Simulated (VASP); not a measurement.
Energy against volume of TlCl (CsCl type). Method: optB88-vdW, VASP's PBE PAW potentials (set 64) (plane waves; VASP). Run with 520 eV cut-off, 7×7×7 Γ-centred mesh, Gaussian smearing of 0.050 eV, potentials Tl_d Cl.

| V (Å³/atom) | E (eV/atom) |
|---|---|
| 27.380 | -0.69584 |
| 28.227 | -0.69863 |
| 29.074 | -0.69691 |
| 29.920 | -0.69138 |

Q: Fit these four points and predict the energy of the run at 26.533 Å³/atom.

A: A cubic in V^(−2/3), the third-order Birch-Murnaghan form, passes through the four points with V0 = 28.30 Å³/atom and B0 = 28 GPa, and gives -0.6877 eV/atom there. The run gave -0.6876 eV/atom, +0.1 meV/atom from the fit; all five points give B0 = 28 GPa.

The compound is TlCl in the CsCl type structure. It was relaxed first.
